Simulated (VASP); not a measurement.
The input files of a VASP run:

INCAR:
```
SYSTEM = Si
PREC = Accurate
ENCUT = 400
EDIFF = 1E-6
NELM = 100
ALGO = Normal
LREAL = .FALSE.
LASPH = .TRUE.
ISMEAR = 0
SIGMA = 0.05
GGA = PE
LWAVE = .FALSE.
LCHARG = .FALSE.
ISIF = 2
```

KPOINTS:
```
Automatic mesh
0
Monkhorst-Pack
6 5 3
0 0 0
```

POSCAR:
```
Si
1
    0.0000000000     2.7698100000     2.7698100000
    2.7698100000     0.0000000000     2.7698100000
    2.7698100000     2.7698100000     0.0000000000
Si
2
Direct
  0.0000000000   0.0000000000   0.0000000000
  0.2500000000   0.2500000000   0.2500000000
```

POTCAR, in this order: Si (PBE.64 set). Program: vasp_std.

Output of the run:

standard output:
```
 POSCAR found type information on POSCAR Si
 POSCAR found :  1 types and       2 ions
 Reading from existing POTCAR
 Reading from existing POTCAR
 LDA part: xc-table for (Slater+PW92), standard interpolation

 -----------------------------------------------------------------------------
|                                                                             |
|           W    W    AA    RRRRR   N    N  II  N    N   GGGG   !!!           |
|           W    W   A  A   R    R  NN   N  II  NN   N  G    G  !!!           |
|           W    W  A    A  R    R  N N  N  II  N N  N  G       !!!           |
|           W WW W  AAAAAA  RRRRR   N  N N  II  N  N N  G  GGG   !            |
|           WW  WW  A    A  R   R   N   NN  II  N   NN  G    G                |
|           W    W  A    A  R    R  N    N  II  N    N   GGGG   !!!           |
|                                                                             |
|     Your reciprocal lattice and k-lattice belong to different lattice       |
|     classes:                                                                |
|                                                                             |
|        The reciprocal lattice is body-centered cubic,                       |
|        whereas your k-lattice is triclinic.                                 |
|                                                                             |
|     Results are often still useful ...                                      |
|                                                                             |
 -----------------------------------------------------------------------------

 POSCAR, INCAR and KPOINTS ok, starting setup
 WAVECAR not read
 entering main loop
       N       E                     dE             d eps       ncg     rms          rms(c)
DAV:   1     0.538640556175E+01    0.53864E+01   -0.27738E+03   720   0.611E+02
DAV:   2    -0.106487566202E+02   -0.16035E+02   -0.15336E+02  1048   0.740E+01
DAV:   3    -0.108894248484E+02   -0.24067E+00   -0.24067E+00   912   0.115E+01
DAV:   4    -0.108903830838E+02   -0.95824E-03   -0.95824E-03  1264   0.810E-01
DAV:   5    -0.108903837450E+02   -0.66112E-06   -0.66112E-06   888   0.158E-02    0.454E+00
DAV:   6    -0.107841655758E+02    0.10622E+00   -0.66980E-02   896   0.135E+00    0.277E+00
DAV:   7    -0.107337744829E+02    0.50391E-01   -0.13350E-01   904   0.204E+00    0.155E-01
DAV:   8    -0.107350710993E+02   -0.12966E-02   -0.35698E-03   768   0.445E-01    0.718E-02
DAV:   9    -0.107353187121E+02   -0.24761E-03   -0.26096E-04  1128   0.121E-01    0.540E-02
DAV:  10    -0.107353442253E+02   -0.25513E-04   -0.31003E-05   840   0.417E-02    0.828E-03
DAV:  11    -0.107353439408E+02    0.28446E-06   -0.49986E-07  1056   0.483E-03
   1 F= -.10735344E+02 E0= -.10735344E+02  d E =-.640883E-13
```

### OUTCAR
```
------------------------ aborting loop because EDIFF is reached ----------------------------------------
  FORCE on cell =-STRESS in cart. coord.  units (eV):
  Direction    XX          YY          ZZ          XY          YZ          ZX
  --------------------------------------------------------------------------------------
  Total       -0.7652567     -0.7652567     -0.7652567      0.0000000      0.0000000     -0.0000000
  in kB      -28.8494666    -28.8494666    -28.8494666      0.0000000      0.0000000     -0.0000000
  external PRESSURE =     -28.8494666 kB  Pullay stress =       0.0000000 kB
  volume of cell :       42.50
      direct lattice vectors                 reciprocal lattice vectors
     0.000000000  2.769810000  2.769810000    -0.180517797  0.180517797  0.180517797
     2.769810000  0.000000000  2.769810000     0.180517797 -0.180517797  0.180517797
     2.769810000  2.769810000  0.000000000     0.180517797  0.180517797 -0.180517797
 POSITION                                       TOTAL-FORCE (eV/Angst)
 -----------------------------------------------------------------------------------
      0.00000      0.00000      0.00000         0.000000     -0.000000     -0.000000
      1.38491      1.38491      1.38491        -0.000000      0.000000      0.000000
 -----------------------------------------------------------------------------------
    total drift:                                0.000000      0.000000     -0.000000
  FREE ENERGIE OF THE ION-ELECTRON SYSTEM (eV)
  ---------------------------------------------------
  free  energy   TOTEN  =       -10.7353439408 eV

  energy  without entropy=      -10.7353439408  energy(sigma->0) =      -10.73534394
```
(Selected blocks of OUTCAR.)

Question: Read input and log: which fault does this run have?
(A) the tetrahedron method needs a mesh, and KPOINTS holds a single point
(B) POTIM is too large for the ionic optimiser
(C) the mesh has unequal divisions along equivalent axes and breaks the lattice's symmetry
(D) one atom is typed twice, on or next to the same site

Answer: C, the mesh has unequal divisions along equivalent axes and breaks the lattice's symmetry. The run ends without an error. Against the sound run, the energy per atom (σ→0) increases by 0.037 eV/atom; the pressure rises by 0.24 GPa; the band gap, read only at each mesh's own k-points, increases by 0.01 eV. Neither mesh holds the true conduction-band minimum, so this small change says nothing about how well the gap is converged.

To mend it, correct KPOINTS.
File KPOINTS:
```
Automatic mesh
0
Gamma
6 6 6
0 0 0
```
The mended run (PBE GGA, plane waves, VASP's PBE PAW potentials (set 64)) converges, and its OSZICAR ends with
```
   1 F= -.10810256E+02 E0= -.10810256E+02  d E =-.101948E-15
```

The compound is Si in the diamond structure. The cell was not relaxed at this level.
